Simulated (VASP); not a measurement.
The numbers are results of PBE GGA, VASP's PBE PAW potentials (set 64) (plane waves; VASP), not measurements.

Input for VASP

**INCAR**
```
# general
SYSTEM   = TcGe2
PREC     = Accurate
ENCUT    = 300
LREAL    = .FALSE.   # projection in real space or not
LASPH    = .TRUE.

# electronic loop
EDIFF    = 1E-8   # SCF stop (eV)
NELM     = 100   # most electronic steps
ALGO     = Normal   # blocked Davidson
LMAXMIX  = 4

# smearing
ISMEAR   = -1   # Fermi-Dirac
SIGMA    = 0.136   # width (eV)

# functional
GGA      = PE   # PBE

# ions
IBRION   = 8
NSW      = 1
ISIF     = 2   # forces and stress, cell fixed

# output
LWAVE    = .FALSE.
LCHARG   = .FALSE.

# other
LEPSILON = .TRUE.
```

**KPOINTS**
```
Automatic
0
G
  5 5 5
0 0 0
```

File POSCAR:
```
TcGe2
1
    0.0000000000     3.1069270000     3.1069270000
    3.1069270000     0.0000000000     3.1069270000
    3.1069270000     3.1069270000     0.0000000000
Tc Ge
1 2
Direct
  0.0000000000   0.0000000000   0.0000000000
  0.2500000000   0.2500000000   0.2500000000
  0.7500000000   0.7500000000   0.7500000000
```

POTCAR, in this order: Tc_pv Ge_d (PBE.64 set). Program: vasp_std.

Output

OUTCAR:
```
 ion  position               nearest neighbor table
   1  0.000  0.000  0.000-   3 2.69   3 2.69   3 2.69   2 2.69   2 2.69   2 2.69   3 2.69   2 2.69
  LATTYP: Found a face centered cubic cell.
 ALAT       =     6.2138540000
 Subroutine PRICEL returns:
 Original cell was already a primitive cell.
 Subroutine GETGRP returns: Found 48 space group operations
The static configuration has the point symmetry O_h .
The dynamic configuration has the point symmetry O_h .
 Subroutine INISYM returns: Found 48 space group operations
 Subroutine IBZKPT returns following result:
 Found     10 irreducible k-points:

 Following reciprocal coordinates:
            Coordinates               Weight
  0.000000  0.000000  0.000000      1.000000
  0.200000  0.000000  0.000000      8.000000
  0.400000  0.000000  0.000000      8.000000
  0.200000  0.200000  0.000000      6.000000
  0.400000  0.200000  0.000000     24.000000
 -0.400000  0.200000  0.000000     24.000000
 -0.200000  0.200000  0.000000     12.000000
  0.400000  0.400000  0.000000      6.000000
 -0.400000  0.400000  0.000000     12.000000
 -0.400000  0.400000  0.200000     24.000000
 Subroutine IBZKPT_HF returns following result:
   k-points           NKPTS =     10   k-points in BZ     NKDIM =     10   number of bands    NBANDS=     24
   number of dos      NEDOS =    301   number of ions     NIONS =      3
   total plane-waves  NPLWV =  21952
   dimension x,y,z NGX =    28 NGY =   28 NGZ =   28
   dimension x,y,z NGXF=    56 NGYF=   56 NGZF=   56
   ions per type =               1   2
   PREC   = accura    normal or accurate (medium, high low for compatibility)
   ISTART =      0    job   : 0-new  1-cont  2-samecut
   ICHARG =      2    charge: 1-file 2-atom 10-const
   ISPIN  =      1    spin polarized calculation?
   LNONCOLLINEAR =      F non collinear calculations
   LSORBIT =      F    spin-orbit coupling
   INIWAV =      1    electr: 0-lowe 1-rand  2-diag
   ENCUT  =  300.0 eV  22.05 Ry    4.70 a.u.   6.21  6.21  6.21*2*pi/ulx,y,z
   NELM   =    100;   NELMIN=  2; NELMDL= -5     # of ELM steps
   EDIFF  = 0.1E-07   stopping-criterion for ELM
   LREAL  =      F    real-space projection
   NLSPLINE    = F    spline interpolate recip. space projectors
   LMAXMIX     =    4 max onsite mixed and CHGCAR
   VOSKOWN=      0    Vosko Wilk Nusair interpolation
   EDIFFG = 0.1E-06   stopping-criterion for IOM
   NSW    =      1    number of steps for IOM
   NBLOCK =      1;   KBLOCK =      1    inner block; outer block
   IBRION =      8    ionic relax: 0-MD 1-quasi-New 2-CG
   NFREE  =      0    steps in history (QN), initial steepest desc. (CG)
   ISIF   =      2    stress and relaxation
   ISYM   =      2    0-nonsym 1-usesym 2-fastsym
   TEIN   =    0.0    initial temperature
   TEBEG  =    0.0;   TEEND  =   0.0 temperature during run
   SMASS  =  -3.00    Nose mass-parameter (am)
   PSTRESS=    0.0 pullay stress
   NELECT =      41.0000    total number of electrons
   EFERMI =   0.00;   METHOD = LEGACY
   ISMEAR =    -1;   SIGMA  =   0.14  broadening in eV -4-tet -1-fermi 0-gaus
   IALGO  =     38    algorithm
   LDIAG  =      T    sub-space diagonalisation (order eigenvalues)
   IMIX   =      4    mixing-type and parameters
     AMIX     =   0.40;   BMIX     =  1.00
     AMIX_MAG =   1.60;   BMIX_MAG =  1.00
     AMIN     =   0.10
   GGA     = PE    functional components
   VOSKOWN =     0    Vosko Wilk Nusair interpolation
   LHFCALC =     F    Hartree Fock is set to
   LHFONE  =     F    Hartree Fock one center treatment
   AEXX    =    0.0000 exact exchange contribution
   IVDW    =     0    specifies the selected vdW correction
   LEPSILON=     T    determine dielectric tensor
   LRPA    =     F    only Hartree local field effects (RPA)
  energy-cutoff  :      300.00
...
```

File OSZICAR:
```
...
RMM:  13    -0.290959836279E+03   -0.24248E-02    0.25344E-02  1583   0.193E-03    0.115E-04
RMM:  14    -0.290960550619E+03   -0.71434E-03    0.18850E-02  1562   0.998E-04    0.167E-04
RMM:  15    -0.290961495028E+03   -0.94441E-03    0.85711E-03  1320   0.564E-04    0.107E-04
RMM:  16    -0.290961619970E+03   -0.12494E-03    0.65364E-03  1340   0.403E-04    0.458E-05
RMM:  17    -0.290962006796E+03   -0.38683E-03    0.30586E-03  1033   0.223E-04    0.392E-05
RMM:  18    -0.290962067499E+03   -0.60702E-04    0.23258E-03   627   0.133E-04    0.333E-05
RMM:  19    -0.290962175869E+03   -0.10837E-03    0.11243E-03   536   0.100E-04    0.285E-05
RMM:  20    -0.290962213817E+03   -0.37948E-04    0.61592E-04   848   0.995E-05    0.711E-06
 Linear response to external field, progress :
  Direction:   2
       N       E                     dE             d eps       ncg     rms          rms(c)
RMM:   1    -0.574761020437E+01   -0.57476E+01    0.25641E+02   894   0.480E+01
RMM:   2    -0.286073413955E+03   -0.28033E+03   -0.98564E-01  1698   0.330E+00    0.175E+01
RMM:   3    -0.282637231611E+03    0.34362E+01    0.37773E+01  1673   0.819E+00    0.853E+00
RMM:   4    -0.286553879913E+03   -0.39166E+01    0.35735E+01  1694   0.665E+00    0.170E+00
RMM:   5    -0.289517096599E+03   -0.29632E+01    0.14131E+01  1471   0.205E+00    0.230E-01
RMM:   6    -0.289880386569E+03   -0.36329E+00    0.11017E+01  1720   0.692E-01    0.152E-01
RMM:   7    -0.290619200038E+03   -0.73881E+00    0.35572E+00  1694   0.264E-01    0.514E-02
RMM:   8    -0.290808191845E+03   -0.18899E+00    0.16816E+00  1509   0.101E-01    0.217E-02
RMM:   9    -0.290904238367E+03   -0.96047E-01    0.76274E-01  1663   0.442E-02    0.841E-03
RMM:  10    -0.290954837071E+03   -0.50599E-01    0.27021E-01  1568   0.185E-02    0.258E-03
RMM:  11    -0.290971331815E+03   -0.16495E-01    0.73589E-02  1637   0.834E-03    0.922E-04
RMM:  12    -0.290972953070E+03   -0.16213E-02    0.52793E-02  1630   0.377E-03    0.331E-04
RMM:  13    -0.290975140548E+03   -0.21875E-02    0.30427E-02  1603   0.172E-03    0.140E-04
RMM:  14    -0.290976202794E+03   -0.10622E-02    0.17857E-02  1509   0.869E-04    0.103E-04
RMM:  15    -0.290976992412E+03   -0.78962E-03    0.91559E-03  1204   0.479E-04    0.761E-05
RMM:  16    -0.290977285009E+03   -0.29260E-03    0.62282E-03  1227   0.333E-04    0.333E-05
RMM:  17    -0.290977600578E+03   -0.31557E-03    0.32642E-03   830   0.188E-04    0.125E-05
RMM:  18    -0.290977716915E+03   -0.11634E-03    0.22060E-03   570   0.122E-04    0.115E-05
RMM:  19    -0.290977793492E+03   -0.76577E-04    0.13416E-03   511   0.950E-05    0.605E-06
 Linear response to external field, progress :
  Direction:   3
       N       E                     dE             d eps       ncg     rms          rms(c)
RMM:   1    -0.574763797098E+01   -0.57476E+01    0.25641E+02   899   0.479E+01
RMM:   2    -0.286072420363E+03   -0.28032E+03   -0.97669E-01  1693   0.330E+00    0.175E+01
RMM:   3    -0.282833687052E+03    0.32387E+01    0.35803E+01  1665   0.819E+00    0.853E+00
RMM:   4    -0.286823433132E+03   -0.39897E+01    0.33052E+01  1688   0.667E+00    0.170E+00
RMM:   5    -0.289498876703E+03   -0.26754E+01    0.14353E+01  1473   0.206E+00    0.224E-01
RMM:   6    -0.289890647218E+03   -0.39177E+00    0.10929E+01  1728   0.694E-01    0.146E-01
RMM:   7    -0.290623927313E+03   -0.73328E+00    0.34862E+00  1669   0.259E-01    0.374E-02
RMM:   8    -0.290787104992E+03   -0.16318E+00    0.19056E+00  1528   0.935E-02    0.229E-02
RMM:   9    -0.290903320594E+03   -0.11622E+00    0.77000E-01  1588   0.411E-02    0.950E-03
RMM:  10    -0.290951387305E+03   -0.48067E-01    0.26404E-01  1574   0.194E-02    0.261E-03
RMM:  11    -0.290967634344E+03   -0.16247E-01    0.10941E-01  1620   0.860E-03    0.108E-03
RMM:  12    -0.290973607911E+03   -0.59736E-02    0.41362E-02  1577   0.408E-03    0.352E-04
RMM:  13    -0.290975714374E+03   -0.21065E-02    0.20477E-02  1633   0.185E-03    0.148E-04
RMM:  14    -0.290976414655E+03   -0.70028E-03    0.13887E-02  1545   0.981E-04    0.866E-05
RMM:  15    -0.290976932785E+03   -0.51813E-03    0.85249E-03  1344   0.524E-04    0.795E-05
RMM:  16    -0.290977266106E+03   -0.33332E-03    0.47288E-03  1224   0.334E-04    0.103E-05
RMM:  17    -0.290977476041E+03   -0.20994E-03    0.27307E-03   792   0.189E-04    0.194E-05
RMM:  18    -0.290977587953E+03   -0.11191E-03    0.15497E-03   805   0.141E-04    0.401E-06
 Linear response DOF=           2
 Linear response progress:
  Degree of freedom:   1/  2
       N       E                     dE             d eps       ncg     rms          rms(c)
RMM:   1    -0.893966090034E+00   -0.89397E+00   -0.36938E+00  1486   0.255E+01
RMM:   2    -0.999858549916E+00   -0.10589E+00   -0.33619E-01  1352   0.281E+00    0.125E-01
RMM:   3    -0.999382586777E+00    0.47596E-03   -0.63953E-03  1503   0.367E-01    0.680E-02
RMM:   4    -0.998393411806E+00    0.98917E-03   -0.12272E-03  1536   0.159E-01    0.139E-02
RMM:   5    -0.998341742213E+00    0.51670E-04   -0.27824E-04  1575   0.430E-02    0.913E-03
RMM:   6    -0.998308016431E+00    0.33726E-04   -0.22447E-05  1488   0.177E-02    0.310E-03
RMM:   7    -0.998301730624E+00    0.62858E-05   -0.91083E-06  1559   0.765E-03    0.943E-04
RMM:   8    -0.998307084363E+00   -0.53537E-05   -0.14626E-06  1647   0.305E-03    0.491E-04
RMM:   9    -0.998322705181E+00   -0.15621E-04   -0.96229E-07  1624   0.134E-03    0.124E-04
RMM:  10    -0.998325840074E+00   -0.31349E-05    0.28679E-07  1579   0.591E-04    0.563E-05
RMM:  11    -0.998326926133E+00   -0.10861E-05   -0.44154E-07  1609   0.349E-04    0.168E-05
RMM:  12    -0.998326886592E+00    0.39541E-07   -0.19826E-07  1672   0.160E-04    0.605E-06
RMM:  13    -0.998326895290E+00   -0.86984E-08   -0.11451E-07  1626   0.837E-05    0.270E-06
RMM:  14    -0.998326909923E+00   -0.14633E-07   -0.95114E-08  1644   0.465E-05    0.180E-06
RMM:  15    -0.998326952520E+00   -0.42596E-07   -0.58879E-08  1385   0.293E-05    0.127E-06
RMM:  16    -0.998326985834E+00   -0.33315E-07   -0.37788E-08  1463   0.198E-05    0.567E-07
RMM:  17    -0.998326983390E+00    0.24444E-08   -0.28753E-08  1073   0.123E-05    0.132E-06
 Linear response progress:
  Degree of freedom:   2/  2
       N       E                     dE             d eps       ncg     rms          rms(c)
RMM:   1    -0.187896966205E+00   -0.18790E+00    0.70260E+00  1574   0.471E+01
RMM:   2    -0.195117754841E+00   -0.72208E-02   -0.16152E-02  2153   0.887E-01    0.734E-02
RMM:   3    -0.195218744249E+00   -0.10099E-03   -0.14542E-03  2332   0.281E-01    0.449E-02
RMM:   4    -0.195251808547E+00   -0.33064E-04   -0.16109E-04  2350   0.767E-02    0.135E-02
RMM:   5    -0.195249182960E+00    0.26256E-05   -0.27383E-05  2416   0.277E-02    0.506E-03
RMM:   6    -0.195249833561E+00   -0.65060E-06   -0.41668E-06  2453   0.942E-03    0.102E-03
RMM:   7    -0.195248693984E+00    0.11396E-05   -0.59970E-07  2437   0.363E-03    0.569E-04
RMM:   8    -0.195248861590E+00   -0.16761E-06    0.12650E-07  2391   0.160E-03    0.228E-04
RMM:   9    -0.195249719839E+00   -0.85825E-06   -0.37773E-07  2491   0.725E-04    0.867E-05
RMM:  10    -0.195250079055E+00   -0.35922E-06    0.50808E-08  2557   0.303E-04    0.265E-05
RMM:  11    -0.195250196759E+00   -0.11770E-06   -0.28583E-08  2566   0.146E-04    0.108E-05
RMM:  12    -0.195250251807E+00   -0.55049E-07   -0.51581E-08  2635   0.817E-05    0.612E-06
RMM:  13    -0.195250292209E+00   -0.40402E-07   -0.10504E-07  2607   0.502E-05    0.125E-06
RMM:  14    -0.195250291942E+00    0.26744E-09   -0.44923E-08  2112   0.312E-05    0.151E-06
 Linear response finished
```

**OUTCAR**
```
------------------------ aborting loop because EDIFF is reached ----------------------------------------

 HEAD OF MICROSCOPIC STATIC DIELECTRIC TENSOR (INDEPENDENT PARTICLE, excluding Hartree and local field effects)
 ------------------------------------------------------
        1727.566882    -0.000000    -0.000000
          -0.000000  1727.566882    -0.000000
           0.000000     0.000000  1727.566882
 ------------------------------------------------------

 MACROSCOPIC STATIC DIELECTRIC TENSOR (including local field effects in DFT)
 ------------------------------------------------------
        1734.273038     0.000000    -0.000000
           0.000000  1734.273038    -0.000000
           0.000000     0.000000  1734.273038
 ------------------------------------------------------

 PIEZOELECTRIC TENSOR (including local field effects)  for field in x, y, z        (e  Angst)
          XX          YY          ZZ          XY          YZ          ZX
  --------------------------------------------------------------------------------
  x     0.00000     0.00000     0.00000     0.00000     0.00000     0.00000
  y     0.00000     0.00000     0.00000     0.00000     0.00000     0.00000
  z     0.00000     0.00000     0.00000     0.00000     0.00000     0.00000

 PIEZOELECTRIC TENSOR (including local field effects)  for field in x, y, z        (C/m^2)
          XX          YY          ZZ          XY          YZ          ZX
  --------------------------------------------------------------------------------
  x     0.00000     0.00000     0.00000     0.00000     0.00000     0.00000
  y     0.00000     0.00000     0.00000     0.00000     0.00000     0.00000
  z     0.00000     0.00000     0.00000     0.00000     0.00000     0.00000

 BORN EFFECTIVE CHARGES (including local field effects) (in |e|, cummulative output)
 ---------------------------------------------------------------------------------
 ion    1
    1   -20.50551    -0.00000    -0.00000
    2    -0.00000   -20.50551    -0.00000
    3    -0.00000    -0.00000   -20.50551
 ion    2
    1    10.25276     0.00000     0.00000
    2    -0.00000    10.25276     0.00000
    3    -0.00000     0.00000    10.25276
 ion    3
    1    10.25276     0.00000     0.00000
    2     0.00000    10.25276     0.00000
    3     0.00000     0.00000    10.25276

   1 f  =    4.061225 THz    25.517428 2PiTHz  135.467875 cm-1    16.795868 meV
             X         Y         Z           dx          dy          dz
      0.000000  0.000000  0.000000    -0.000000    0.000000   -0.000000
      1.553464  1.553464  1.553464    -0.000001   -0.707107    0.000000
      4.660391  4.660391  4.660391     0.000001    0.707107   -0.000000

   2 f  =    4.061225 THz    25.517428 2PiTHz  135.467875 cm-1    16.795868 meV
             X         Y         Z           dx          dy          dz
      0.000000  0.000000  0.000000    -0.000000   -0.000000    0.000000
      1.553464  1.553464  1.553464     0.000000    0.000000    0.707107
      4.660391  4.660391  4.660391    -0.000000   -0.000000   -0.707107

   3 f  =    4.061225 THz    25.517428 2PiTHz  135.467875 cm-1    16.795868 meV
             X         Y         Z           dx          dy          dz
      0.000000  0.000000  0.000000     0.000000    0.000000   -0.000000
      1.553464  1.553464  1.553464    -0.707107    0.000001    0.000000
      4.660391  4.660391  4.660391     0.707107   -0.000001    0.000000

   4 f  =    0.129953 THz     0.816519 2PiTHz    4.334766 cm-1     0.537442 meV
             X         Y         Z           dx          dy          dz
      0.000000  0.000000  0.000000     0.628060   -0.197481    0.460945
      1.553464  1.553464  1.553464     0.328806   -0.103387    0.241316
      4.660391  4.660391  4.660391     0.328806   -0.103387    0.241316

   5 f  =    0.129953 THz     0.816519 2PiTHz    4.334766 cm-1     0.537442 meV
             X         Y         Z           dx          dy          dz
      0.000000  0.000000  0.000000    -0.460398    0.065718    0.655472
      1.553464  1.553464  1.553464    -0.241030    0.034405    0.343156
      4.660391  4.660391  4.660391    -0.241030    0.034405    0.343156

   6 f  =    0.129953 THz     0.816519 2PiTHz    4.334766 cm-1     0.537442 meV
             X         Y         Z           dx          dy          dz
      0.000000  0.000000  0.000000     0.198751    0.776280    0.061771
      1.553464  1.553464  1.553464     0.104051    0.406403    0.032339
      4.660391  4.660391  4.660391     0.104051    0.406403    0.032339

   7 f/i=    0.523055 THz     3.286452 2PiTHz   17.447238 cm-1     2.163181 meV
             X         Y         Z           dx          dy          dz
      0.000000  0.000000  0.000000     0.100430   -0.583707   -0.057190
      1.553464  1.553464  1.553464    -0.095917    0.557477    0.054620
      4.660391  4.660391  4.660391    -0.095917    0.557477    0.054620

   8 f/i=    0.523055 THz     3.286452 2PiTHz   17.447238 cm-1     2.163181 meV
             X         Y         Z           dx          dy          dz
      0.000000  0.000000  0.000000    -0.584988   -0.095526   -0.052301
      1.553464  1.553464  1.553464     0.558700    0.091233    0.049950
      4.660391  4.660391  4.660391     0.558700    0.091233    0.049950

   9 f/i=    0.523055 THz     3.286452 2PiTHz   17.447238 cm-1     2.163181 meV
             X         Y         Z           dx          dy          dz
      0.000000  0.000000  0.000000     0.042123    0.065051   -0.589971
      1.553464  1.553464  1.553464    -0.040231   -0.062128    0.563459
      4.660391  4.660391  4.660391    -0.040231   -0.062128    0.563459

 MACROSCOPIC STATIC DIELECTRIC TENSOR IONIC CONTRIBUTION
 ------------------------------------------------------
       19486.236499    -0.000000     0.000000
          -0.000000 19486.236499    -0.000000
           0.000000    -0.000000 19486.236499
 ------------------------------------------------------

 ELASTIC MODULI CONTR FROM IONIC RELAXATION (kBar)
 Direction    XX          YY          ZZ          XY          YZ          ZX
 --------------------------------------------------------------------------------
 XX           0.0000      0.0000      0.0000      0.0000      0.0000      0.0000
...
```
(Selected blocks of OUTCAR.)

At this cut-off the stress carries a Pulay error, which pulls relaxed volumes low. The run gives a metal, for which a finite static dielectric constant and Born charges of this kind are not defined: the printed dielectric tensors (electronic and ionic) and Born charges are artefacts of using LEPSILON without a gap. Modes 4 to 9 mix the rigid translation with an optical mode, so their small frequencies, and the imaginary sign of the last three, are not reliable and don't show whether the structure is stable.

The structure was generated: TcGe2 was put into an ordered model structure, which need not be its known phase. The cell was not relaxed at this level. The k-mesh is coarse (spacing up to 0.35 per Å, 2π included), so the numbers may not be converged in it. The run is one of a series of settings (EDIFF = 1E-8, IBRION = 8, LEPSILON = .TRUE., NSW = 1 against the base run), some of them coarse on purpose. The electron count is odd and the run is not spin-polarised, which forces a metal.
